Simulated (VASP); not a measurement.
# Y3Hf (Pm-3m) in VASP: relaxation of cell and atoms with PBEsol

Aim: the relaxation of cell and atoms of Y3Hf with PBEsol.

All numbers are computed with VASP 6.6.1; they aren't measurements. Logs are shortened: lines on timing, memory, paths and dates and some standing lists are left out, and cuts for length are marked.

## Step 1: The cell of the first run

It takes space group Pm-3m (No. 221, cubic). The conventional cell has a = 4.935 Å, b = 4.935 Å, c = 4.935 Å, α = 90.00°, β = 90.00°, γ = 90.00°. Y (site symmetry 4/mmm) has 8 Y at 3.49 Å and 4 Hf at 3.49 Å within 4.6 Å. Within 4.6 Å of Hf (site symmetry m-3m) lie 12 Y at 3.49 Å.

## Step 2: Relaxation of cell and atoms, PBEsol

Contents of INCAR:

```
PREC = Accurate
ENCUT = 500
EDIFF = 1E-7
ISMEAR = -1
SIGMA = 0.1
LREAL = False
LASPH = True
NELM = 120
ALGO = Normal
ISIF = 3
LWAVE = False
LCHARG = False
GGA = PS
IBRION = 2
NSW = 60
EDIFFG = -0.01
GGA_COMPAT = False
NELMIN = 4
```

Contents of KPOINTS:

```
regular mesh
0
Gamma
  5 5 5
```

Contents of POSCAR:

```
Y3Hf
1.0
    4.9350000000      0.0000000000      0.0000000000
    0.0000000000      4.9350000000      0.0000000000
    0.0000000000      0.0000000000      4.9350000000
Y Hf
3 1
Direct
    0.0000000000      0.0000000000      0.0000000000
    0.0000000000      0.5000000000      0.5000000000
    0.5000000000      0.0000000000      0.5000000000
    0.5000000000      0.5000000000      0.0000000000
```

Potentials or basis: VASP PAW PBE potentials, release 64 (Y_sv, Hf_pv).

On the command line:

```console
> cat potpaw_PBE.64/Y_sv/POTCAR potpaw_PBE.64/Hf_pv/POTCAR > POTCAR
> mpirun -np 1 vasp_std > vasp.out
```

OUTCAR:

```text
PREC = Accurate
   ENCUT = 500
   EDIFF = 1E-7
   ISMEAR = -1
   LREAL = False
   LASPH = True
   NELM = 120
   ISIF = 3
   GGA = PS
   IBRION = 2
   NSW = 60
   EDIFFG = -0.01
   NELMIN = 4

 ion  position               nearest neighbor table
   1  0.000  0.000  0.000-   2 3.49   3 3.49   4 3.49   2 3.49   3 3.49   2 3.49   4 3.49   2 3.49
                             3 3.49   4 3.49   3 3.49   4 3.49
   2  0.000  0.500  0.500-   1 3.49   3 3.49   4 3.49   1 3.49   4 3.49   1 3.49   3 3.49   1 3.49
                             3 3.49   4 3.49   4 3.49   3 3.49
   3  0.500  0.000  0.500-   1 3.49   2 3.49   4 3.49   1 3.49   4 3.49   2 3.49   4 3.49   4 3.49
                             1 3.49   2 3.49   1 3.49   2 3.49
   4  0.500  0.500  0.000-   1 3.49   2 3.49   3 3.49   2 3.49   3 3.49   1 3.49   3 3.49   3 3.49
                             1 3.49   2 3.49   2 3.49   1 3.49

  LATTYP: Found a simple cubic cell.
 ALAT       =     4.9350000000

  Lattice vectors:

 A1 = (   4.9350000000,   0.0000000000,   0.0000000000)
 A2 = (   0.0000000000,   4.9350000000,   0.0000000000)
 A3 = (   0.0000000000,   0.0000000000,   4.9350000000)

Analysis of symmetry for initial positions (statically):
=====================================================================
 Subroutine PRICEL returns:
 Original cell was already a primitive cell.

 Routine SETGRP: Setting up the symmetry group for a
 simple cubic supercell.

 Subroutine GETGRP returns: Found 48 space group operations
 (whereof 16 operations were pure point group operations)
 out of a pool of 48 trial point group operations.

The static configuration has the point symmetry D_4h.
 The point group associated with its full space group is O_h .

Analysis of symmetry for dynamics (positions and initial velocities):
=====================================================================
 Subroutine PRICEL returns:
 Original cell was already a primitive cell.

 Routine SETGRP: Setting up the symmetry group for a
 simple cubic supercell.

 Subroutine GETGRP returns: Found 48 space group operations
 (whereof 16 operations were pure point group operations)
 out of a pool of 48 trial point group operations.

The dynamic configuration has the point symmetry D_4h.
 The point group associated with its full space group is O_h .

 Subroutine INISYM returns: Found 48 space group operations
 (whereof 16 operations are pure point group operations),
 and found     1 'primitive' translations

----------------------------------------------------------------------------------------

                                     Primitive cell

  volume of cell :     120.1881

  direct lattice vectors                    reciprocal lattice vectors
     4.935000000  0.000000000  0.000000000     0.202634245  0.000000000  0.000000000
     0.000000000  4.935000000  0.000000000     0.000000000  0.202634245  0.000000000
     0.000000000  0.000000000  4.935000000     0.000000000  0.000000000  0.202634245

  length of vectors
     4.935000000  4.935000000  4.935000000     0.202634245  0.202634245  0.202634245

  position of ions in fractional coordinates (direct lattice)
     0.000000000  0.000000000  0.000000000
     0.000000000  0.500000000  0.500000000
     0.500000000  0.000000000  0.500000000
     0.500000000  0.500000000  0.000000000

  ion indices of the primitive-cell ions
   primitive index   ion index
                 1           1
                 2           2
                 3           3
                 4           4

----------------------------------------------------------------------------------------

 KPOINTS: regular mesh

Automatic generation of k-mesh.
 Grid dimensions read from file:
 generate k-points for:    5    5    5

 Generating k-lattice:

  Cartesian coordinates                     Fractional coordinates (reciprocal lattice)
     0.040526849  0.000000000  0.000000000     0.200000000  0.000000000  0.000000000
     0.000000000  0.040526849  0.000000000     0.000000000  0.200000000  0.000000000
     0.000000000  0.000000000  0.040526849     0.000000000  0.000000000  0.200000000

  Length of vectors
     0.040526849  0.040526849  0.040526849

  Shift w.r.t. Gamma in fractional coordinates (k-lattice)
     0.000000000  0.000000000  0.000000000

 Subroutine IBZKPT returns following result:
 ===========================================

 Found     10 irreducible k-points:

 Following reciprocal coordinates:
            Coordinates               Weight
  0.000000  0.000000  0.000000      1.000000
  0.200000  0.000000  0.000000      6.000000
  0.400000  0.000000  0.000000      6.000000
  0.200000  0.200000  0.000000     12.000000
  0.400000  0.200000  0.000000     24.000000
  0.400000  0.400000  0.000000     12.000000
  0.200000  0.200000  0.200000      8.000000
  0.400000  0.200000  0.200000     24.000000
  0.400000  0.400000  0.200000     24.000000
  0.400000  0.400000  0.400000      8.000000
   k-points           NKPTS =     10   k-points in BZ     NKDIM =     10   number of bands    NBANDS=     25
   number of dos      NEDOS =    301   number of ions     NIONS =      4
   total plane-waves  NPLWV =  46656
   dimension x,y,z NGX =    36 NGY =   36 NGZ =   36
   dimension x,y,z NGXF=    72 NGYF=   72 NGZF=   72
   ions per type =               3   1
   NGX,Y,Z   is equivalent  to a cutoff of  12.13, 12.13, 12.13 a.u.
   NGXF,Y,Z  is equivalent  to a cutoff of  24.25, 24.25, 24.25 a.u.
 SYSTEM =  unknown system
   PREC   = accura    normal or accurate (medium, high low for compatibility)
   ISTART =      0    job   : 0-new  1-cont  2-samecut
   ICHARG =      2    charge: 1-file 2-atom 10-const
   ISPIN  =      1    spin polarized calculation?
   LNONCOLLINEAR =      F non collinear calculations
   LSORBIT =      F    spin-orbit coupling
   LASPH  =      T    aspherical Exc in radial PAW
   ENCUT  =  500.0 eV  36.75 Ry    6.06 a.u.   9.00  9.00  9.00*2*pi/ulx,y,z
   NELM   =    120;   NELMIN=  4; NELMDL= -5     # of ELM steps
   EDIFF  = 0.1E-06   stopping-criterion for ELM
   LREAL  =      F    real-space projection
   EDIFFG = -.1E-01   stopping-criterion for IOM
   NSW    =     60    number of steps for IOM
   IBRION =      2    ionic relax: 0-MD 1-quasi-New 2-CG
   NFREE  =      1    steps in history (QN), initial steepest desc. (CG)
   ISIF   =      3    stress and relaxation
   ISYM   =      2    0-nonsym 1-usesym 2-fastsym
   POTIM  = 0.5000    time-step for ionic-motion
   TEBEG  =    0.0;   TEEND  =   0.0 temperature during run
   PSTRESS=    0.0 pullay stress
   NELECT =      43.0000    total number of electrons
   NUPDOWN=      -1.0000    fix difference up-down
   EMIN   =  10.00;   EMAX   =-10.00  energy-range for DOS
   EFERMI =   0.00;   METHOD = LEGACY
   ISMEAR =    -1;   SIGMA  =   0.10  broadening in eV -4-tet -1-fermi 0-gaus
   EFERMI_NEDOS =   21; number of points for ismear=-14 and -15
   IALGO  =     38    algorithm
   IMIX   =      4    mixing-type and parameters
     AMIX     =   0.40;   BMIX     =  1.00
     AMIX_MAG =   1.60;   BMIX_MAG =  1.00
  volume/ion in A,a.u.               =      30.05       202.77
  Fermi-wavevector in a.u.,A,eV,Ry     =   1.162190  2.196221 18.377195  1.350686
  Thomas-Fermi vector in A             =   2.298754
   LORBIT       =      0    0 simple, 1 ext, 2 COOP (PROOUT), +10 PAW based schemes
   GGA     = PS    functional components
   LHFCALC =     F    Hartree Fock is set to
   AEXX    =    0.0000 exact exchange contribution
   IVDW    =     0    specifies the selected vdW correction
   LEPSILON=     F    determine dielectric tensor
   LRPA    =     F    only Hartree local field effects (RPA)
 conjugate gradient relaxation of ions
 non-spin polarized calculation
  energy-cutoff  :      500.00
  volume of cell :      120.19
 maximum number of plane-waves:      3064
 NGX is ok and might be reduce to    36
   NGX = 17   NGY = 17   NGZ = 17

--------------------------------------- Ionic step        1  -------------------------------------------

 number of electron      43.0000001 magnetization

 Free energy of the ion-electron system (eV)
  ---------------------------------------------------
  ext. energy  EPLUGINS =         0.00000000
  ---------------------------------------------------
  free energy    TOTEN  =       -30.32233037 eV

  energy without entropy =      -30.11627835  energy(sigma->0) =      -30.21930436

 E-fermi :   3.2268     XC(G=0):  -9.9381

 val. band max:        3.2251046373   @ k =   0.4000   0.4000   0.0000
 cond. band min:       3.2342589737   @ k =   0.4000   0.4000   0.2000
 fundamental gap:      0.0091543364
 Fermi energy:         3.2268264371

 k-point     1 :       0.0000    0.0000    0.0000
  band No.  band energies     occupation
      1     -39.1453      2.00000
      2     -39.0530      2.00000
      3     -39.0530      2.00000
      4     -27.7650      2.00000
      5     -27.7650      2.00000
      6     -27.7650      2.00000
[... 17 lines left out ...]
     24       4.9064      0.00000
     25       4.9064      0.00000
[... 310 lines left out ...]
 POSITION                                       TOTAL-FORCE (eV/Angst)
 -----------------------------------------------------------------------------------
      0.00000      0.00000      0.00000         0.000000      0.000000      0.000000
     -0.00000      2.38215      2.38215         0.000000     -0.000000      0.000000
      2.38215     -0.00000      2.38215         0.000000     -0.000000      0.000000
      2.38215      2.38215     -0.00000        -0.000000      0.000000      0.000000
 -----------------------------------------------------------------------------------
    total drift:                                0.000000      0.000000      0.000000

  FREE ENERGIE OF THE ION-ELECTRON SYSTEM (eV)
  ---------------------------------------------------
  free  energy   TOTEN  =       -30.4312142599 eV

  energy  without entropy=      -30.2574292242  energy(sigma->0) =      -30.34432174

--------------------------------------- Ionic step        3  -------------------------------------------

 number of electron      43.0000004 magnetization

 Free energy of the ion-electron system (eV)
  ---------------------------------------------------
  ext. energy  EPLUGINS =         0.00000000
  ---------------------------------------------------
  free energy    TOTEN  =       -30.44180792 eV

  energy without entropy =      -30.26177316  energy(sigma->0) =      -30.35179054

 E-fermi :   3.6703     XC(G=0): -10.2774

 val. band max:        3.6227296647   @ k =   0.4000   0.4000   0.0000
 cond. band min:       3.6998328840   @ k =   0.4000   0.4000   0.2000
 fundamental gap:      0.0771032193
 Fermi energy:         3.6703097435

 k-point     1 :       0.0000    0.0000    0.0000
  band No.  band energies     occupation
      1     -38.5115      2.00000
      2     -38.3811      2.00000
      3     -38.3811      2.00000
      4     -27.1244      2.00000
      5     -27.1244      2.00000
      6     -27.1244      2.00000
[... 17 lines left out ...]
     24       5.4208      0.00000
     25       5.4208      0.00000
[... 272 lines left out ...]
 POSITION                                       TOTAL-FORCE (eV/Angst)
 -----------------------------------------------------------------------------------
      0.00000      0.00000      0.00000         0.000000      0.000000      0.000000
     -0.00000      2.40098      2.40098         0.000000     -0.000000      0.000000
      2.40098     -0.00000      2.40098         0.000000     -0.000000      0.000000
      2.40098      2.40098     -0.00000        -0.000000      0.000000      0.000000
 -----------------------------------------------------------------------------------
    total drift:                                0.000000      0.000000      0.000000

  FREE ENERGIE OF THE ION-ELECTRON SYSTEM (eV)
  ---------------------------------------------------
  free  energy   TOTEN  =       -30.4418079208 eV

  energy  without entropy=      -30.2617731581  energy(sigma->0) =      -30.35179054

 reached required accuracy - stopping structural energy minimisation
```

Run time: 3.9 min. Hardware: 1 thread of Intel Xeon 8481C, shared host; peak memory 0.23 GiB.

What came out:

* Free energy: -30.4418 eV
* Relaxed volume: 27.68 Å³/atom
* Relaxed cell: a = 4.802 Å, b = 4.802 Å, c = 4.802 Å, α = 90.00°, β = 90.00°, γ = 90.00°
* Space group after relaxing (to 0.1 Å): Pm-3m (No. 221)
* Energy gained by relaxing: 29.9 meV/atom
* Ionic steps: 3
* Pressure after relaxing: 0.0 GPa
* Band gap on the k mesh: zero (an odd number of electrons rules out a gap without spin polarisation)

The path:
| step | energy change (eV) | largest force (eV/Å) | pressure (GPa) | volume (Å³) |
| --- | --- | --- | --- | --- |
| 1 | 0.0000 | 0.0000 | -3.82 | 120.19 |
| 2 | -0.1089 | 0.0000 | 1.33 | 108.14 |
| 3 | -0.1195 | 0.0000 | 0.01 | 110.73 |

Final structure:
```
Y Hf
1.0
     4.80197    0.00000    0.00000
     0.00000    4.80197    0.00000
     0.00000    0.00000    4.80197
Y Hf
3 1
Cartesian
  0.0000 0.0000 0.0000
  0.0000 2.4010 2.4010
  2.4010 0.0000 2.4010
  2.4010 2.4010 0.0000
```

Caveat: the highest band is partly filled, so the run has too few bands; the PAW data sets were made with another functional, which shifts forces and pressure a little; spin-orbit coupling is left out, which moves the levels of the heavy elements.

The gap in the log of VASP goes by the Fermi energy; the results here count the filled bands.